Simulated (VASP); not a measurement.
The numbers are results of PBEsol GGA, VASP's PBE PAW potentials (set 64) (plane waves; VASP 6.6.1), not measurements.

A VASP calculation is set up with these files.

KPOINTS:
```
Automatic mesh
0
Gamma
10 10 4
0 0 0
```

**INCAR**
```
ALGO=Normal
EDIFF=1E-6
EDIFFG=-0.02
ENCUT=620
GGA=PS
IBRION=2
ISIF=3
ISMEAR=0
LASPH=T
LCHARG=F
LREAL=F
LWAVE=F
NELM=100
NSW=40
PREC=Accurate
PSTRESS=50
SIGMA=0.05
SYSTEM=BN
```

File POSCAR:
```
BN
1.0
  1.2479096578  -2.1614434167   0.0000000000
  1.2479096578   2.1614434167   0.0000000000
  0.0000000000   0.0000000000   6.0051514571
B N
2 2
Direct
  0.3333330000   0.6666670000   0.2500000000
  0.6666670000   0.3333330000   0.7500000000
  0.6666670000   0.3333330000   0.2500000000
  0.3333330000   0.6666670000   0.7500000000
```

POTCAR, in this order: B N (PBE.64 set). Program: vasp_std.

Without a dispersion term in the relaxation, distances and binding between the weakly bound layers, chains or molecules are unreliable, and so is what depends on them.

Estimate the energy per atom (σ→0), without the pressure–volume term.

```yaml
energy per atom (σ→0): -880.7 kJ/mol-atom
```

OSZICAR:
```
...
DAV:   7    -0.365922286306E+02    0.28377E+00   -0.47943E-01  1232   0.652E+00    0.306E+00
DAV:   8    -0.365153694550E+02    0.76859E-01   -0.22957E-01  1216   0.383E+00    0.382E-01
DAV:   9    -0.365121105033E+02    0.32590E-02   -0.11018E-02  1196   0.100E+00    0.170E-01
DAV:  10    -0.365124220982E+02   -0.31159E-03   -0.64112E-04  1240   0.232E-01    0.302E-02
DAV:  11    -0.365124486238E+02   -0.26526E-04   -0.92164E-05  1252   0.903E-02    0.191E-02
DAV:  12    -0.365124482635E+02    0.36029E-06   -0.19091E-05  1228   0.402E-02    0.267E-03
DAV:  13    -0.365124483585E+02   -0.95070E-07   -0.61822E-07   796   0.801E-03
   1 F= -.35501473E+02 E0= -.35501473E+02  d E =-.355015E+02
```

The compound is BN in the hex structure. It was relaxed first under an external pressure of 5 GPa. F and E0 in the last line of the OSZICAR include the pressure–volume term, so they are enthalpies; the energy per atom above leaves it out.
